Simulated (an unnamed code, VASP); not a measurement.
# WS2: VASP beside the unnamed code, part 2 of 2

One calculation is typed for both programs; each brings its own data sets. How far apart do they land? The cell is taken from a series of runs on this material, whose earlier steps may have relaxed, scaled, displaced or heated it; both programs get it as it stands.

VASP 6.6.1 and the unnamed code.

So far: Set-up; VASP: single point, PBEsol, pair 1; the unnamed code: single point, PBEsol, pair 1.

## 4. Side by side

Known differences besides the potentials themselves: the unnamed code cuts the interaction across the vacuum, VASP repeats the sheet with a dipole correction (LDIPOL); the data sets hold 78 valence electrons in the unnamed code (on its PAW soft_1 files) and 54 in VASP; the cutoff is 420 eV in the unnamed code and 520 eV in VASP; the unnamed code makes its cores anew for this functional, VASP keeps those of its PBE data sets. Total energies have different zeros and are not compared.

Forces (eV/Å; atoms numbered as in POSCAR):

| atom | unnamed code x, y, z | VASP x, y, z |
| --- | --- | --- |
| W1 | -0.539, -0.666, 0.180 | -0.538, -0.675, 0.184 |
| W2 | 0.847, -0.134, 0.180 | 0.853, -0.129, 0.184 |
| W3 | -0.307, 0.800, 0.180 | -0.315, 0.804, 0.184 |
| S4 | 0.000, 0.000, -0.449 | 0.000, 0.000, -0.466 |
| S5 | 0.000, 0.000, -0.232 | 0.000, 0.000, -0.250 |
| S6 | 0.000, 0.000, -0.224 | 0.000, 0.000, -0.248 |
| S7 | -0.039, 0.046, 0.122 | -0.046, 0.046, 0.138 |
| S8 | 0.059, 0.011, 0.122 | 0.063, 0.017, 0.138 |
| S9 | -0.020, -0.056, 0.122 | -0.017, -0.063, 0.138 |

The forces differ by 9.3 meV/Å r.m.s., which is 2.9 % of the r.m.s. force of 0.319 eV/Å (both taken over all components). Where the cell holds vacuum, a pressure given here is an average over it and none of the material.

## 5. VASP: single point, PBEsol, pair 2

A single point takes one fixed geometry, so differences don't come from the geometry; what else differs is listed under the comparison.

The input, INCAR:

```
SYSTEM = WS2
PREC = Accurate
ENCUT = 520
EDIFF = 1E-06
NELM = 120
ISMEAR = 1
SIGMA = 0.2
LREAL = .FALSE.
ALGO = Normal
GGA = PS
NBANDS = 36
LASPH = .TRUE.
LORBIT = 11
LWAVE = .FALSE.
LCHARG = .FALSE.
ISIF = 2
LDIPOL = .TRUE.
IDIPOL = 3
DIPOL = 0.5 0.5 0.339
LVHAR = .TRUE.
GGA_COMPAT = .FALSE.
EFERMI = MIDGAP
NELMDL = -8
KPAR = 2
```

The input, POSCAR:

```
WS2
1.0
    4.7179496554      2.7239095036      0.0000000000
    0.0000000000      5.4478190071      0.0000000000
    0.0000000000      0.0000000000     29.5040000000
W S
3 6
Direct
    0.9666822442      0.9884053253      0.3389370933
    0.3782439900      0.3000181655      0.3389370933
    0.6550694040      0.7115799113      0.3389370933
    0.9999985461      0.3333344674      0.3889020805
    0.3333318794      0.6666678007      0.3913195234
    0.6666652127      0.0000011340      0.3982641497
    0.3225359623      0.0027885201      0.2850455545
    0.6694525988      0.3413429984      0.2850455545
    0.0080070771      0.6558718836      0.2850455545
```

The input, KPOINTS:

```
Automatic mesh
0
Gamma
9 9 1
0 0 0
```

The projector-augmented-wave data sets are W and S (PBE family, release 64).

On the command line:

```bash
$ mpirun -np 2 vasp_std
```

Numbers of over 12 decimals in the logs are rounded to 6 here.

What it wrote:

```text
[banner, memory and clock lines left out]
running    2 mpi-ranks, on    1 nodes
[...]
[... a notice as in an earlier step ...]

 LDA part: xc-table for (Slater+PW92), standard interpolation
 POSCAR, INCAR and KPOINTS ok, starting setup
[...]
entering main loop
       N       E                     dE             d eps       ncg     rms          rms(c)
DAV:   1     0.456420165485E+03    0.45642E+03   -0.17351E+04  1080   0.108E+03
DAV:   2     0.674264716053E+01   -0.44968E+03   -0.43269E+03  1744   0.212E+02
DAV:   3    -0.751246825920E+02   -0.81867E+02   -0.81362E+02  1308   0.102E+02
DAV:   4    -0.778095471682E+02   -0.26849E+01   -0.26676E+01  1464   0.233E+01
[...]
DAV:  29    -0.736099688874E+02   -0.10815E-05   -0.26144E-08   708   0.540E-04    0.401E-04
DAV:  30    -0.736099706692E+02   -0.17817E-05   -0.42034E-08   776   0.581E-04    0.310E-04
DAV:  31    -0.736099710681E+02   -0.39893E-06   -0.12387E-08   696   0.336E-04
   1 F= -.73609971E+02 E0= -.73614917E+02  d E =0.148386E-01
```

Parts of OUTCAR (step 5):

```text
  Total        4.4352873      4.4352873     -2.9453300     -0.0000000      0.0000000      0.0000000
  in kB        9.3707741      9.3707741     -6.2228263     -0.0000001      0.0000000      0.0000000
  external PRESSURE =       4.1729073 kB  Pullay stress =       0.0000000 kB

 POSITION                                       TOTAL-FORCE (eV/Angst)
 -----------------------------------------------------------------------------------
      4.56076      8.01781     10.00000         0.285499     -0.027861      0.247382
      1.78454      2.66475     10.00000        -0.118621      0.261180      0.247382
      3.09058      5.66091     10.00000        -0.166878     -0.233319      0.247382
      4.71794      4.53985     11.47417         0.000000     -0.000000     -0.580449
      1.57264      4.53985     11.54549        -0.000000     -0.000000     -0.250083
      3.14529      1.81594     11.75039         0.000000     -0.000000     -0.446827
      1.52171      0.89375      8.40998        -0.108306      0.119582      0.178404
      3.15844      3.68310      8.40998         0.157714      0.034005      0.178404
      0.03778      3.59488      8.40998        -0.049408     -0.153587      0.178404
 -----------------------------------------------------------------------------------
    total drift:                               -0.000000      0.000000     -0.000288

  FREE ENERGIE OF THE ION-ELECTRON SYSTEM (eV)
  ---------------------------------------------------
  free  energy   TOTEN  =       -73.6099710681 eV

  energy  without entropy=      -73.6248096935  energy(sigma->0) =      -73.61491728

[... 2 parts as in an earlier step ...]

[... 1 further part left out ...]
[key lines of the parts left out:]
E-fermi :  -2.5221
```

The run ends at a pressure of 0.42 GPa, with forces up to 0.58 eV/Å.

## 6. The unnamed code: single point, PBEsol, pair 2

The same cell, functional, mesh and smearing now go to the unnamed code, which takes its cutoff from its data sets.

The cell is taken from a series of runs on this material, whose earlier steps may have relaxed, scaled, displaced or heated it; both programs get it as it stands.

The input, input.yaml:

```yaml
crystal:
  lattice:
    - [4.7179496554, 2.7239095036, 0.0]
    - [0.0, 5.4478190071, 0.0]
    - [0.0, 0.0, 29.504]
  atoms:
    - { symbol: W, position: [-0.0333174275, -0.0115946352, 0.3389370956] }
    - { symbol: W, position: [0.3782447256, 0.3000175088, 0.3389370849] }
    - { symbol: W, position: [0.6550694435, 0.7115795435, 0.3389370993] }
    - { symbol: S, position: [1.0000000313, 0.3333333092, 0.3889020805] }
    - { symbol: S, position: [0.3333333845, 0.6666664878, 0.3913195234] }
    - { symbol: S, position: [0.6666665842, 1.000000203, 0.3982641497] }
    - { symbol: S, position: [0.3225374432, 0.0027872988, 0.2850456311] }
    - { symbol: S, position: [0.6694541761, 0.341341664, 0.2850456443] }
    - { symbol: S, position: [0.0080086712, 0.6558706456, 0.2850453882] }
  periodic: [true, true, false]
kpoints:
  mp_grid: { grid: [9, 9, 1] }
hamiltonian:
  xc: pbesol
  pseudopotentials: { kind: paw, paw: { folder: soft_1 }, xc_functional: pbe }
scf:
  occupations: { method: methfessel_paxton, width: 0.2 }
output:
  forces: true
  stress: true
  eigenvalues: true
```

On the command line:

```bash
$ dft run input.yaml --threads 4 --pin off --max-ram 16384MiB --backend cpu --events-out ev --progress --plain --runs-dir out
```

What it wrote:

```text
[...]
Crystal: 9 atoms, lattice volume = 758.328 Å³
Basis set: ecut = 420 eV, 14757 PW (Γ), exchange–correlation on 80×80×400 points (8 copies of the dense FFT grid, shifted against one another)
Bands: 48, of which v1, the nominal top of the filled ones, is band 39 counted from 1 (38 counted from 0)
Symmetry: 3 space group operations
[...]
k-point 1: bands = [... 35 lower, -6.0974, -6.0142, -5.5911, -5.3394, -4.8291, -4.3945, -4.2902, -3.2842, ... 5 higher]
  k-point 2: bands = [... 35 lower, -6.5362, -6.3171, -5.8597, -5.4081, -4.7737, -4.2506, -4.0492, -2.9568, ... 5 higher]
  k-point 14: bands = [... 35 lower, -7.0725, -6.5993, -6.5678, -6.5589, -4.5618, -3.9064, -3.8968, -2.8061, ... 5 higher]
  ° read free of the cell's end (the report's vacuum.weakly_bound_levels)
[key lines of the parts left out:]
SCF converged after 11 iterations
Free energy (F): -36087.895184 eV
Fermi energy:    -5.113719 eV
P = ½ c Tr σ = 3.1628 N/m
```

The job ended after 18 s (4 threads of Arm Neoverse V1, shared host; peak memory 1.3 GiB).

## 7. Side by side

What differs besides the data sets and the points named for the pairs above, as far as they apply: the data sets hold 78 valence electrons in the unnamed code (on its PAW soft_1 files) and 54 in VASP. Total energies have different zeros and are not compared.

Compared:

| quantity | unnamed code | VASP | difference |
| --- | --- | --- | --- |
| gap on the k mesh (eV) | 0.403 | 0.372 | +0.031 |

Forces (eV/Å; atoms numbered as in POSCAR):

| atom | unnamed code x, y, z | VASP x, y, z |
| --- | --- | --- |
| W1 | 0.320, 0.002, 0.246 | 0.285, -0.028, 0.247 |
| W2 | -0.162, 0.276, 0.246 | -0.119, 0.261, 0.247 |
| W3 | -0.158, -0.278, 0.246 | -0.167, -0.233, 0.247 |
| S4 | 0.000, 0.000, -0.575 | 0.000, 0.000, -0.580 |
| S5 | 0.000, 0.000, -0.249 | 0.000, 0.000, -0.250 |
| S6 | 0.000, 0.000, -0.425 | 0.000, 0.000, -0.447 |
| S7 | -0.092, 0.121, 0.170 | -0.108, 0.120, 0.178 |
| S8 | 0.150, 0.020, 0.170 | 0.158, 0.034, 0.178 |
| S9 | -0.058, -0.140, 0.170 | -0.049, -0.154, 0.178 |

The forces differ by 17 meV/Å r.m.s., which is 8.0 % of the r.m.s. force of 0.211 eV/Å (both taken over all components). A gap on the mesh is an upper bound, since the band edges may lie between its points; neither run holds spin-orbit coupling, which can move the band edges of a compound of W. Where the cell holds vacuum, a pressure given here is an average over it and none of the material.

## 8. Further runs

Further runs change the set-up of one program: the unnamed code's method, potentials or start, or VASP's data sets, cutoff or form of LDA. The table gives the unnamed code less VASP for each quantity, since a change that brings one quantity closer may part another.

| run | r.m.s. force difference (meV/Å) | gap on the k mesh (eV) |
| --- | --- | --- |
| as above | 17 | 0.031 |
| VASP with the data sets W_sv and S and a cutoff of 400 eV | 12 | -2.3e-4 |

## 9. VASP: single point, PBEsol, pair 3

With cell and atoms fixed, the geometry can't cause a difference; cores, projectors, grids and the points listed under the comparison can.

INCAR: that of step 5 with these lines changed.

```diff
@@ -21,3 +21,2 @@
 GGA_COMPAT = .FALSE.
-EFERMI = MIDGAP
 NELMDL = -8
```

The input, POSCAR:

```
WS2
1.0
    4.7179496554      2.7239095036      0.0000000000
    0.0000000000      5.4478190071      0.0000000000
    0.0000000000      0.0000000000     29.5040000000
W S
3 6
Direct
    0.9515378097      0.9831350186      0.3389370932
    0.3986579249      0.2848749073      0.3389370932
    0.6497979210      0.7319950225      0.3389370932
    0.9999978852      0.3333349828      0.3871172844
    0.3333312186      0.6666683162      0.3906335649
    0.6666645519      0.0000016495      0.4007348396
    0.3176280664      0.0040560292      0.2850455545
    0.6707189316      0.3449837553      0.2850455545
    0.0116466577      0.6509651640      0.2850455545
```

KPOINTS is that of step 5.

On the command line:

```bash
$ mpirun -np 2 vasp_std
```

What it wrote:

```text
[... set-up lines as in an earlier step ...]
 entering main loop
       N       E                     dE             d eps       ncg     rms          rms(c)
DAV:   1     0.458673803845E+03    0.45867E+03   -0.17355E+04  1080   0.108E+03
DAV:   2     0.700912333679E+01   -0.45166E+03   -0.43513E+03  1744   0.212E+02
DAV:   3    -0.746200788519E+02   -0.81629E+02   -0.81062E+02  1320   0.102E+02
DAV:   4    -0.772698551568E+02   -0.26498E+01   -0.26305E+01  1440   0.232E+01
[...]
DAV:  27    -0.731994380741E+02   -0.98520E-05   -0.31361E-07   940   0.165E-03    0.702E-04
DAV:  28    -0.731994407247E+02   -0.26506E-05   -0.90270E-08   752   0.951E-04    0.116E-03
DAV:  29    -0.731994413314E+02   -0.60671E-06   -0.24391E-08   668   0.482E-04
   1 F= -.73199441E+02 E0= -.73205071E+02  d E =0.168893E-01
```

From OUTCAR (step 9):

```text
  Total        9.5075681      9.5075681     -3.2539657      0.0000000      0.0000000      0.0000000
  in kB       20.0873735     20.0873735     -6.8749046      0.0000001      0.0000000      0.0000000
  external PRESSURE =      11.0999475 kB  Pullay stress =       0.0000000 kB

 POSITION                                       TOTAL-FORCE (eV/Angst)
 -----------------------------------------------------------------------------------
      4.48931      7.94784     10.00000         2.460921      1.535483      0.365964
      1.88085      2.63786     10.00000        -2.560227      1.363478      0.365964
      3.06571      5.75777     10.00000         0.099307     -2.898961      0.365964
      4.71794      4.53985     11.42151        -0.000000      0.000000     -0.646586
      1.57264      4.53985     11.52525        -0.000000      0.000000     -0.215071
      3.14529      1.81594     11.82328        -0.000000      0.000000     -0.677796
      1.49855      0.88729      8.40998        -0.210880      0.235203      0.147187
      3.16442      3.70639      8.40998         0.309132      0.065026      0.147187
      0.05495      3.57806      8.40998        -0.098252     -0.300229      0.147187
 -----------------------------------------------------------------------------------
    total drift:                               -0.000000     -0.000001      0.000333

  FREE ENERGIE OF THE ION-ELECTRON SYSTEM (eV)
  ---------------------------------------------------
  free  energy   TOTEN  =       -73.1994413314 eV

  energy  without entropy=      -73.2163306770  energy(sigma->0) =      -73.20507111

[... 2 parts as in an earlier step ...]

[... 1 further part left out ...]
[key lines of the parts left out:]
E-fermi :  -2.6664
```

The run ends at a pressure of 1.11 GPa, with forces up to 2.9 eV/Å.

## 10. The unnamed code: single point, PBEsol, pair 3

The same cell, functional, mesh and smearing now go to the unnamed code, which takes its cutoff from its data sets.

The cell is taken from a series of runs on this material, whose earlier steps may have relaxed, scaled, displaced or heated it; both programs get it as it stands.

The input, input.yaml:

```yaml
crystal:
  lattice:
    - [4.7179496554, 2.7239095036, 0.0]
    - [0.0, 5.4478190071, 0.0]
    - [0.0, 0.0, 29.504]
  atoms:
    - { symbol: W, position: [-0.0484617127, -0.016864924, 0.3389370966] }
    - { symbol: W, position: [0.3986589948, 0.2848739522, 0.3389370811] }
    - { symbol: W, position: [0.6497979784, 0.7319944876, 0.338937102] }
    - { symbol: S, position: [1.0000000455, 0.3333332982, 0.3871172844] }
    - { symbol: S, position: [0.3333334078, 0.6666664064, 0.3906335649] }
    - { symbol: S, position: [0.6666665467, 1.0000002953, 0.4007348396] }
    - { symbol: S, position: [0.3176302204, 0.0040542528, 0.2850456659] }
    - { symbol: S, position: [0.6707212259, 0.3449818143, 0.2850456851] }
    - { symbol: S, position: [0.0116489763, 0.6509633633, 0.2850453125] }
  periodic: [true, true, false]
kpoints:
  mp_grid: { grid: [9, 9, 1] }
hamiltonian:
  xc: pbesol
  pseudopotentials: { kind: paw, paw: { folder: soft_1 }, xc_functional: pbe }
scf:
  occupations: { method: methfessel_paxton, width: 0.2 }
output:
  forces: true
  stress: true
  eigenvalues: true
  write_density: true
  write_potential: true
  elf: true
  volumetric_format: npy
```

On the command line:

```bash
$ dft run input.yaml --threads 4 --pin off --max-ram 16384MiB --backend cpu --events-out ev --progress --plain --runs-dir out
```

What it wrote:

```text
[...]
k-point 0: bands = [... 35 lower, -6.1272, -6.1272, -5.3408, -5.3408, -5.1121, -4.1749, -4.1749, -3.2320, ... 5 higher]
  k-point 1: bands = [... 35 lower, -6.2447, -6.1703, -5.7587, -5.4560, -4.9567, -4.1123, -4.0279, -3.0579, ... 5 higher]
  k-point 2: bands = [... 35 lower, -6.7346, -6.3507, -6.0709, -5.6265, -4.8422, -4.0319, -3.8054, -2.7852, ... 5 higher]
  k-point 14: bands = [... 35 lower, -7.1751, -6.5639, -6.3575, -6.3265, -4.9279, -3.9284, -3.8643, -2.5961, ... 5 higher]
[key lines of the parts left out:]
SCF converged after 11 iterations
Free energy (F): -36087.452995 eV
Fermi energy:    -5.055716 eV
P = ½ c Tr σ = 6.3875 N/m
```

The job ended after 28 s (4 threads of Arm Neoverse V1, shared host; peak memory 1.4 GiB).

## 11. Differences

What differs besides the data sets and the points named for the pairs above, as far as they apply: the data sets hold 78 valence electrons in the unnamed code (on its PAW soft_1 files) and 54 in VASP. Total energies have different zeros and are not compared.

Forces (eV/Å; atoms numbered as in POSCAR):

| atom | unnamed code x, y, z | VASP x, y, z |
| --- | --- | --- |
| W1 | 2.605, 1.615, 0.352 | 2.461, 1.535, 0.366 |
| W2 | -2.701, 1.448, 0.352 | -2.560, 1.363, 0.366 |
| W3 | 0.096, -3.064, 0.352 | 0.099, -2.899, 0.366 |
| S4 | 0.000, 0.000, -0.634 | 0.000, 0.000, -0.647 |
| S5 | 0.000, 0.000, -0.206 | 0.000, 0.000, -0.215 |
| S6 | 0.000, 0.000, -0.678 | 0.000, 0.000, -0.678 |
| S7 | -0.189, 0.233, 0.154 | -0.211, 0.235, 0.147 |
| S8 | 0.297, 0.047, 0.154 | 0.309, 0.065, 0.147 |
| S9 | -0.107, -0.281, 0.154 | -0.098, -0.300, 0.147 |

The forces differ by 56 meV/Å r.m.s., which is 5.6 % of the r.m.s. force of 0.999 eV/Å (both taken over all components). Our record labels this cell a metal in the unnamed code alone; each run is judged by its own test, so with a small gap or wide smearing the label says little about the levels. Where the cell holds vacuum, a pressure given here is an average over it and none of the material.

## 12. What came out

| Property | Result |
| --- | --- |
| r.m.s. force difference (single point, PBEsol, pair 1) | 2.9 % of the r.m.s. force |
| r.m.s. force difference (single point, PBEsol, pair 2) | 8.0 % of the r.m.s. force |
| r.m.s. force difference (single point, PBEsol, pair 3) | 5.6 % of the r.m.s. force |

In words: The r.m.s. force difference is 8.0 % of the r.m.s. force (single point, PBEsol, pair 2), beyond the 3 % picked in this series as the mark of a large difference. The data sets hold unlike numbers of valence electrons (78 in the unnamed code and 54 in VASP), so part of the differences may come from the potentials. Single point, PBEsol, pair 2, VASP with the data sets W_sv and S and a cutoff of 400 eV: r.m.s. force difference goes from 17 to 12 meV/Å; the difference in gap on the k mesh goes from 0.031 to -2.3e-4 eV. What causes the difference of the single point, PBEsol, pair 3 pair stays open here. 3 further pairs of this series are not shown here. Such differences can come from data sets, numerical settings and the points named under the comparisons, not from the functional's error against experiment.

[Lines on the potential files, build, host, timing and source positions are cut from VASP's logs without a mark.]

[Logs are printed without paths, hosts, clocks, repeated set-up lines and the standing remarks that a program may print on its own settings, such as how far it seeks lower states.]

[Hosts, paths, dates, database ids (printed as entryN), source tags and the programs' standing remarks are cut or masked in the printed files.]

[VASP runs that did not converge can be left out without a line of their own.]
